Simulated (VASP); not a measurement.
Method: PBEsol GGA, VASP's PBE PAW potentials (set 64) (plane waves; VASP).

VASP ran on this input.

File KPOINTS:
```
Automatic mesh
0
Gamma
10 10 10
0 0 0
```

### POSCAR
```
BAs
1
   -0.0000000000     2.3396687785     2.3396687785
    2.3396687785     0.0000000000     2.3396687785
    2.3396687785     2.3396687785     0.0000000000
B As
1 1
Direct
  0.0000000000   0.0000000000   0.0000000000
  0.2500000000   0.2500000000   0.2500000000
```

### INCAR
```
# general
SYSTEM  = BAs
PREC    = Accurate
ENCUT   = 620
LREAL   = .False.
LASPH   = .True.

# electronic loop
EDIFF   = 1E-6
NELM    = 100
ALGO    = Normal
LMAXMIX = 4

# smearing
ISMEAR  = 0
SIGMA   = 0.05

# functional
GGA     = PS

# ions
IBRION  = 2
NSW     = 40
ISIF    = 3
EDIFFG  = -0.02
PSTRESS = 100

# output
LWAVE   = .False.
LCHARG  = .False.
```

POTCAR, in this order: B As (PBE.64 set). Program: vasp_std.

Question: Predict the energy per atom (σ→0), without the pressure–volume term.

Answer: 
The energy per atom (σ→0) is -6.078 eV/atom.

File OSZICAR:
```
...
DAV:   6    -0.122508513103E+02    0.63775E+00   -0.18082E+00   768   0.707E+00    0.266E+00
DAV:   7    -0.121659032806E+02    0.84948E-01   -0.25847E-01  1056   0.300E+00    0.948E-01
DAV:   8    -0.121557743496E+02    0.10129E-01   -0.21760E-02   824   0.995E-01    0.122E-01
DAV:   9    -0.121559054568E+02   -0.13111E-03   -0.49344E-04   960   0.193E-01    0.688E-02
DAV:  10    -0.121559652022E+02   -0.59745E-04   -0.13306E-04   800   0.790E-02    0.151E-02
DAV:  11    -0.121559674484E+02   -0.22462E-05   -0.35576E-06  1128   0.171E-02    0.140E-02
DAV:  12    -0.121559670178E+02    0.43067E-06   -0.11159E-06   416   0.666E-03
   1 F= -.10557210E+02 E0= -.10557210E+02  d E =-.105572E+02
```

The structure was generated: BAs was put into the zinc blende type (F-43m), which is its known phase. It was relaxed first under an external pressure of 10 GPa. With PSTRESS set, F and E0 on the last line of OSZICAR include the pressure–volume term, so they are enthalpies of the cell; the energies on the DAV lines leave it out.
